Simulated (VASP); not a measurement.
# TeO (Pm-3m) in VASP: reference runs

Aim: a first look at TeO with PBE, on the cell as given and on a disturbed one.

Everything below comes from runs of VASP 6.6.1. Logs are shortened: lines on timing, memory, paths and dates and some standing lists are left out, and cuts for length are marked.

## (1) The structure

Symmetry: Pm-3m, No. 221, cubic system. The conventional cell has a = 3.132 Å, b = 3.132 Å, c = 3.132 Å, α = 90.00°, β = 90.00°, γ = 90.00°. Te (site symmetry m-3m) is surrounded by 8 O at 2.71 Å. O (site symmetry m-3m) has 8 Te at 2.71 Å as nearest neighbours.

The cell was built by a generator and needn't be a form met in nature.

## (2) Single point, PBE

Contents of INCAR:

```
SYSTEM = TeO
PREC     = Accurate       ! precision mode
ENCUT    = 520            ! plane-wave cutoff, eV
EDIFF    = 1E-7           ! SCF threshold, eV
ISMEAR   = -1             ! smearing method
SIGMA    = 0.05           ! smearing width, eV
LREAL    = .FALSE.        ! projectors in reciprocal space
LASPH    = .TRUE.         ! aspherical terms in the spheres
NELM     = 60             ! most SCF steps
ALGO     = Normal         ! electronic algorithm
ISIF     = 2              ! what is computed and relaxed
LWAVE    = .FALSE.        ! write WAVECAR
LCHARG   = .FALSE.        ! write CHGCAR
GGA      = PE             ! functional
NBANDS   = 13             ! bands
```

Contents of KPOINTS:

```
Automatic mesh
0
G
  9 9 9
  0 0 0
```

Contents of POSCAR:

```
TeO
1.0
    3.1321400000      0.0000000000      0.0000000000
    0.0000000000      3.1321400000      0.0000000000
    0.0000000000      0.0000000000      3.1321400000
Te O
1 1
Direct
    0.5000000000      0.5000000000      0.5000000000
    0.0000000000      0.0000000000      0.0000000000
```

Potentials or basis: VASP PAW PBE potentials, release 64 (Te, O).

Command:

```
$ cat potpaw_PBE.64/Te/POTCAR potpaw_PBE.64/O/POTCAR > POTCAR
$ mpirun -np 1 vasp_std > vasp.out
```

OUTCAR:

```text
SYSTEM = TeO
   PREC = Accurate
   ENCUT = 520
   EDIFF = 1E-7
   ISMEAR = -1
   LREAL = .FALSE.
   LASPH = .TRUE.
   NELM = 60
   ISIF = 2
   GGA = PE

 ion  position               nearest neighbor table
   1  0.500  0.500  0.500-   2 2.71   2 2.71   2 2.71   2 2.71   2 2.71   2 2.71   2 2.71   2 2.71

   2  0.000  0.000  0.000-   1 2.71   1 2.71   1 2.71   1 2.71   1 2.71   1 2.71   1 2.71   1 2.71

  LATTYP: Found a simple cubic cell.
 ALAT       =     3.1321400000

  Lattice vectors:

 A1 = (   3.1321400000,   0.0000000000,   0.0000000000)
 A2 = (   0.0000000000,   3.1321400000,   0.0000000000)
 A3 = (   0.0000000000,   0.0000000000,   3.1321400000)

Analysis of symmetry for initial positions (statically):
=====================================================================
 Subroutine PRICEL returns:
 Original cell was already a primitive cell.

 Routine SETGRP: Setting up the symmetry group for a
 simple cubic supercell.

 Subroutine GETGRP returns: Found 48 space group operations
 (whereof 48 operations were pure point group operations)
 out of a pool of 48 trial point group operations.

The static configuration has the point symmetry O_h .

Analysis of symmetry for dynamics (positions and initial velocities):
=====================================================================
 Subroutine PRICEL returns:
 Original cell was already a primitive cell.

 Routine SETGRP: Setting up the symmetry group for a
 simple cubic supercell.

 Subroutine GETGRP returns: Found 48 space group operations
 (whereof 48 operations were pure point group operations)
 out of a pool of 48 trial point group operations.

The dynamic configuration has the point symmetry O_h .

 Subroutine INISYM returns: Found 48 space group operations
 (whereof 48 operations are pure point group operations),
 and found     1 'primitive' translations

----------------------------------------------------------------------------------------

                                     Primitive cell

  volume of cell :      30.7272

  direct lattice vectors                    reciprocal lattice vectors
     3.132140000  0.000000000  0.000000000     0.319270531  0.000000000  0.000000000
     0.000000000  3.132140000  0.000000000     0.000000000  0.319270531  0.000000000
     0.000000000  0.000000000  3.132140000     0.000000000  0.000000000  0.319270531

  length of vectors
     3.132140000  3.132140000  3.132140000     0.319270531  0.319270531  0.319270531

  position of ions in fractional coordinates (direct lattice)
     0.500000000  0.500000000  0.500000000
     0.000000000  0.000000000  0.000000000

  ion indices of the primitive-cell ions
   primitive index   ion index
                 1           1
                 2           2

----------------------------------------------------------------------------------------

 KPOINTS: Automatic mesh

Automatic generation of k-mesh.
 Grid dimensions read from file:
 generate k-points for:    9    9    9

 Generating k-lattice:

  Cartesian coordinates                     Fractional coordinates (reciprocal lattice)
     0.035474503  0.000000000  0.000000000     0.111111111  0.000000000  0.000000000
     0.000000000  0.035474503  0.000000000     0.000000000  0.111111111  0.000000000
     0.000000000  0.000000000  0.035474503     0.000000000  0.000000000  0.111111111

  Length of vectors
     0.035474503  0.035474503  0.035474503

  Shift w.r.t. Gamma in fractional coordinates (k-lattice)
     0.000000000  0.000000000  0.000000000

 Subroutine IBZKPT returns following result:
 ===========================================

 Found     35 irreducible k-points:

 Following reciprocal coordinates:
            Coordinates               Weight
  0.000000  0.000000  0.000000      1.000000
  0.111111  0.000000  0.000000      6.000000
  0.222222  0.000000  0.000000      6.000000
  0.333333  0.000000  0.000000      6.000000
  0.444444  0.000000  0.000000      6.000000
  0.111111  0.111111  0.000000     12.000000
[... 16 lines left out ...]
  0.333333  0.333333  0.111111     24.000000
  0.444444  0.333333  0.111111     48.000000
 [... further k-points ...]
   k-points           NKPTS =     35   k-points in BZ     NKDIM =     35   number of bands    NBANDS=     13
   number of dos      NEDOS =    301   number of ions     NIONS =      2
   total plane-waves  NPLWV =  13824
   dimension x,y,z NGX =    24 NGY =   24 NGZ =   24
   dimension x,y,z NGXF=    48 NGYF=   48 NGZF=   48
   ions per type =               1   1
   NGX,Y,Z   is equivalent  to a cutoff of  12.74, 12.74, 12.74 a.u.
   NGXF,Y,Z  is equivalent  to a cutoff of  25.48, 25.48, 25.48 a.u.
 SYSTEM =  TeO
   PREC   = accura    normal or accurate (medium, high low for compatibility)
   ISTART =      0    job   : 0-new  1-cont  2-samecut
   ICHARG =      2    charge: 1-file 2-atom 10-const
   ISPIN  =      1    spin polarized calculation?
   LNONCOLLINEAR =      F non collinear calculations
   LSORBIT =      F    spin-orbit coupling
   LASPH  =      T    aspherical Exc in radial PAW
   ENCUT  =  520.0 eV  38.22 Ry    6.18 a.u.   5.82  5.82  5.82*2*pi/ulx,y,z
   NELM   =     60;   NELMIN=  2; NELMDL= -5     # of ELM steps
   EDIFF  = 0.1E-06   stopping-criterion for ELM
   LREAL  =      F    real-space projection
   EDIFFG = 0.1E-05   stopping-criterion for IOM
   NSW    =      0    number of steps for IOM
   IBRION =     -1    ionic relax: 0-MD 1-quasi-New 2-CG
   NFREE  =      0    steps in history (QN), initial steepest desc. (CG)
   ISIF   =      2    stress and relaxation
   ISYM   =      2    0-nonsym 1-usesym 2-fastsym
   POTIM  = 0.5000    time-step for ionic-motion
   TEBEG  =    0.0;   TEEND  =   0.0 temperature during run
   PSTRESS=    0.0 pullay stress
   NELECT =      12.0000    total number of electrons
   NUPDOWN=      -1.0000    fix difference up-down
   EMIN   =  10.00;   EMAX   =-10.00  energy-range for DOS
   EFERMI =   0.00;   METHOD = LEGACY
   ISMEAR =    -1;   SIGMA  =   0.05  broadening in eV -4-tet -1-fermi 0-gaus
   EFERMI_NEDOS =   21; number of points for ismear=-14 and -15
   IALGO  =     38    algorithm
   IMIX   =      4    mixing-type and parameters
     AMIX     =   0.40;   BMIX     =  1.00
     AMIX_MAG =   1.60;   BMIX_MAG =  1.00
  volume/ion in A,a.u.               =      15.36       103.68
  Fermi-wavevector in a.u.,A,eV,Ry     =   1.196632  2.261307 19.482577  1.431929
  Thomas-Fermi vector in A             =   2.332568
   LORBIT       =      0    0 simple, 1 ext, 2 COOP (PROOUT), +10 PAW based schemes
   GGA     = PE    functional components
   LHFCALC =     F    Hartree Fock is set to
   AEXX    =    0.0000 exact exchange contribution
   IVDW    =     0    specifies the selected vdW correction
   LEPSILON=     F    determine dielectric tensor
   LRPA    =     F    only Hartree local field effects (RPA)
 non-spin polarized calculation
  energy-cutoff  :      520.00
  volume of cell :       30.73
 maximum number of plane-waves:       849
 NGX is ok and might be reduce to    24
   NGX = 11   NGY = 11   NGZ = 11

 number of electron      12.0000000 magnetization

 Free energy of the ion-electron system (eV)
  ---------------------------------------------------
  ext. energy  EPLUGINS =         0.00000000
  ---------------------------------------------------
  free energy    TOTEN  =        -7.47198930 eV

  energy without entropy =       -7.45883491  energy(sigma->0) =       -7.46541211

 E-fermi :   8.9166     XC(G=0): -11.2847

 val. band max:        8.8874332401   @ k =   0.3333   0.2222   0.2222
 cond. band min:       8.9646067666   @ k =   0.4444   0.3333   0.1111
 fundamental gap:      0.0771735265
 Fermi energy:         8.9165753856

 k-point     1 :       0.0000    0.0000    0.0000
  band No.  band energies     occupation
      1      -9.9289      2.00000
      2      -2.8383      2.00000
      3       5.5007      2.00000
      4       5.5007      2.00000
      5       5.5007      2.00000
      6      12.5642      0.00000
      7      12.5642      0.00000
      8      12.5642      0.00000
      9      14.4264      0.00000
     10      14.4264      0.00000
     11      23.3667      0.00000
     12      25.9081      0.00000
     13      25.9081      0.00000

 k-point     2 :       0.1111    0.0000    0.0000
  band No.  band energies     occupation
      1      -9.8282      2.00000
      2      -2.9343      2.00000
      3       5.3260      2.00000
      4       5.6067      2.00000
      5       5.6067      2.00000
      6      11.3238      0.00000
      7      12.4521      0.00000
      8      12.4521      0.00000
      9      14.5740      0.00000
     10      15.8321      0.00000
     11      23.9594      0.00000
     12      24.7553      0.00000
     13      24.7553      0.00000

 k-point     3 :       0.2222    0.0000    0.0000
  band No.  band energies     occupation
      1      -9.5508      2.00000
      2      -3.2198      2.00000
      3       4.9863      2.00000
      4       5.8971      2.00000
      5       5.8971      2.00000
      6       9.6811      0.00000
      7      12.1319      0.00000
      8      12.1319      0.00000
      9      15.0089      0.00000
     10      17.9369      0.00000
     11      22.8660      0.00000
     12      23.6126      0.00000
     13      23.6126      0.00000
[... 305 lines left out ...]
 k-point    23 :       0.3333    0.3333    0.1111
  band No.  band energies     occupation
      1      -8.6557      2.00000
      2      -2.7441      2.00000
      3       2.7864      2.00000
      4       4.9171      2.00000
      5       6.1524      2.00000
      6       8.6061      1.99599
      7       9.8803      0.00000
      8      11.3403      0.00000
      9      17.7584      0.00000
     10      20.1491      0.00000
     11      20.6287      0.00000
     12      21.4017      0.00000
     13      24.7090      0.00000

 k-point    24 :       0.4444    0.3333    0.1111
  band No.  band energies     occupation
      1      -8.5047      2.00000
      2      -2.4508      2.00000
      3       2.5522      2.00000
      4       3.8340      2.00000
      5       6.4002      2.00000
      6       8.9646      0.55351
      7       9.4956      0.00002
      8      11.6311      0.00000
      9      16.9942      0.00000
     10      20.2828      0.00000
     11      20.6213      0.00000
     12      21.1648      0.00000
     13      25.0999      0.00000

 [... further k-points ...]

------------------------ aborting loop because EDIFF is reached ----------------------------------------

  FORCE on cell =-STRESS in cart. coord.  units (eV):
  Direction    XX          YY          ZZ          XY          YZ          ZX
  --------------------------------------------------------------------------------------
  -------------------------------------------------------------------------------------
  Total       -0.1106035     -0.1106035     -0.1106035      0.0000000      0.0000000     -0.0000000
  in kB       -5.7670784     -5.7670784     -5.7670784      0.0000000      0.0000000     -0.0000000
  external PRESSURE =      -5.7670784 kB  Pullay stress =       0.0000000 kB

 VOLUME and BASIS-vectors are now :
 -----------------------------------------------------------------------------
  energy-cutoff  :      520.00
  volume of cell :       30.73
      direct lattice vectors                 reciprocal lattice vectors
     3.132140000  0.000000000  0.000000000     0.319270531  0.000000000  0.000000000
     0.000000000  3.132140000  0.000000000     0.000000000  0.319270531  0.000000000
     0.000000000  0.000000000  3.132140000     0.000000000  0.000000000  0.319270531

 POSITION                                       TOTAL-FORCE (eV/Angst)
 -----------------------------------------------------------------------------------
      1.56607      1.56607      1.56607         0.000000      0.000000      0.000000
      0.00000      0.00000      0.00000         0.000000      0.000000      0.000000
 -----------------------------------------------------------------------------------
    total drift:                               -0.000000      0.000000      0.000000

  FREE ENERGIE OF THE ION-ELECTRON SYSTEM (eV)
  ---------------------------------------------------
  free  energy   TOTEN  =        -7.4719892964 eV

  energy  without entropy=       -7.4588349142  energy(sigma->0) =       -7.46541211
```

Wall time 5.2 s (1 thread of Intel Xeon 6975P-C (Granite Rapids), shared host); peak memory 0.14 GiB.

Results:

```yaml
Free_energy: -7.4720 eV
Pressure: -0.6 GPa
Band_gap_on_the_k_mesh: none (metal or under the smearing width)
```

Levels at points of the mesh, in eV from the Fermi level:
```tsv
k point	band 3	band 4	band 5	band 6	band 7	band 8	band 9	band 10
(0.00, 0.00, 0.00)	-3.42	-3.42	-3.42	3.65	3.65	3.65	5.51	5.51
```

The run has no spin-orbit coupling, so splittings on Te are missing.

## (3) Single point, PBE (atoms moved at random, drawn with an rms of 0.05 Å)

Contents of INCAR:

```
  PREC = Accurate
  ENCUT = 520
  EDIFF = 1E-7
  ISMEAR = -1
  SIGMA = 0.05
  LREAL = False
  LASPH = True
  NELM = 80
  ALGO = Normal
  ISIF = 2
  LWAVE = False
  LCHARG = False
  GGA = PE
  NBANDS = 13
```

Contents of KPOINTS:

```
Automatic mesh
0
Gamma
  9 9 9
```

Contents of POSCAR:

```
TeO
1.0
    3.1321400000      0.0000000000      0.0000000000
    0.0000000000      3.1321400000      0.0000000000
    0.0000000000      0.0000000000      3.1321400000
Te O
1 1
Direct
    0.5116010000      0.4979310000      0.4927720000
    0.0003390000     -0.0055390000     -0.0065560000
```

Potentials or basis: VASP PAW PBE potentials, release 64 (Te, O).

Command:

```
$ cat potpaw_PBE.64/Te/POTCAR potpaw_PBE.64/O/POTCAR > POTCAR
$ mpirun -np 1 vasp_std > vasp.out
```

OUTCAR:

```text
PREC = Accurate
   ENCUT = 520
   EDIFF = 1E-7
   ISMEAR = -1
   LREAL = False
   LASPH = True
   NELM = 80
   ISIF = 2
   GGA = PE

 ion  position               nearest neighbor table
   1  0.512  0.498  0.493-   2 2.68   2 2.69   2 2.70   2 2.70   2 2.73   2 2.73   2 2.74   2 2.74

   2  0.000  0.994  0.993-   1 2.68   1 2.69   1 2.70   1 2.70   1 2.73   1 2.73   1 2.74   1 2.74

  LATTYP: Found a simple cubic cell.
 ALAT       =     3.1321400000

  Lattice vectors:
[... 570 lines left out ...]
 [... further k-points ...]

------------------------ aborting loop because EDIFF is reached ----------------------------------------

  FORCE on cell =-STRESS in cart. coord.  units (eV):
  Direction    XX          YY          ZZ          XY          YZ          ZX
  --------------------------------------------------------------------------------------
  -------------------------------------------------------------------------------------
  Total       -0.1065060     -0.1020728     -0.1016138     -0.0029799      0.0001590      0.0005819
  in kB       -5.5534291     -5.3222701     -5.2983400     -0.1553759      0.0082927      0.0303400
  external PRESSURE =      -5.3913464 kB  Pullay stress =       0.0000000 kB

 VOLUME and BASIS-vectors are now :
 -----------------------------------------------------------------------------
  energy-cutoff  :      520.00
  volume of cell :       30.73
      direct lattice vectors                 reciprocal lattice vectors
     3.132140000  0.000000000  0.000000000     0.319270531  0.000000000  0.000000000
     0.000000000  3.132140000  0.000000000     0.000000000  0.319270531  0.000000000
     0.000000000  0.000000000  3.132140000     0.000000000  0.000000000  0.319270531

 POSITION                                       TOTAL-FORCE (eV/Angst)
 -----------------------------------------------------------------------------------
      1.60241      1.55959      1.54343         0.055006      0.017022     -0.003288
      0.00106      3.11479      3.11161        -0.055006     -0.017022      0.003288
 -----------------------------------------------------------------------------------
    total drift:                               -0.000075     -0.000100     -0.000067

  FREE ENERGIE OF THE ION-ELECTRON SYSTEM (eV)
  ---------------------------------------------------
  free  energy   TOTEN  =        -7.4730620230 eV

  energy  without entropy=       -7.4599057601  energy(sigma->0) =       -7.46648389
```

OSZICAR:

```text
N       E                     dE             d eps       ncg     rms          rms(c)
DAV:   1     0.353720619224E+02    0.35372E+02   -0.52579E+03  9490   0.812E+02
DAV:   2    -0.768657263025E+01   -0.43059E+02   -0.40710E+02 12597   0.141E+02
DAV:   3    -0.948503361962E+01   -0.17985E+01   -0.17783E+01 11610   0.281E+01
DAV:   4    -0.949487628103E+01   -0.98427E-02   -0.98419E-02 11355   0.252E+00
DAV:   5    -0.949498278949E+01   -0.10651E-03   -0.10651E-03 11850   0.261E-01    0.114E+01
DAV:   6    -0.820713897626E+01    0.12878E+01   -0.29035E+01  9775   0.265E+01    0.114E+01
DAV:   7    -0.749331383678E+01    0.71383E+00   -0.56161E+00 10375   0.106E+01    0.782E+00
DAV:   8    -0.753899509373E+01   -0.45681E-01   -0.94515E-01 10045   0.520E+00    0.483E+00
DAV:   9    -0.747296535986E+01    0.66030E-01   -0.33932E-01  9810   0.242E+00    0.788E-01
DAV:  10    -0.747478354969E+01   -0.18182E-02   -0.14073E-02 11270   0.833E-01    0.898E-01
DAV:  11    -0.747306263344E+01    0.17209E-02   -0.80487E-03 10240   0.435E-01    0.205E-01
DAV:  12    -0.747306052781E+01    0.21056E-05   -0.24839E-04 12150   0.991E-02    0.975E-02
DAV:  13    -0.747306317153E+01   -0.26437E-05   -0.49209E-06 11175   0.179E-02    0.488E-02
DAV:  14    -0.747306273875E+01    0.43277E-06   -0.10457E-06 11895   0.739E-03    0.285E-02
DAV:  15    -0.747306220103E+01    0.53773E-06   -0.42149E-08  8075   0.131E-03    0.722E-03
DAV:  16    -0.747306201582E+01    0.18521E-06   -0.32368E-08  6600   0.113E-03    0.664E-04
DAV:  17    -0.747306202301E+01   -0.71874E-08   -0.71298E-09  5850   0.485E-04
   1 F= -.74730620E+01 E0= -.74664839E+01  d E =-.131563E-01
```

stdout:

```text
POSCAR found type information on POSCAR TeO
 POSCAR found :  2 types and       2 ions
 scaLAPACK will be used
 LDA part: xc-table for (Slater+PW92), standard interpolation
 POSCAR, INCAR and KPOINTS ok, starting setup
 FFT: planning ... GRIDC
 FFT: planning ... GRID_SOFT
 FFT: planning ... GRID
 WAVECAR not read
 entering main loop
```

Run time: 36 s. Hardware: 1 thread of Intel Xeon 6975P-C (Granite Rapids), shared host; peak memory 0.25 GiB.

What came out:

```
Free energy            : -7.4731 eV
Pressure               : -0.5 GPa
Largest force          : 0.058 eV/Å
Band gap on the k mesh : none (metal or under the smearing width)
```

Forces on the atoms (eV/Å):
```
Te   0.055  0.017 -0.003
O   -0.055 -0.017  0.003
```
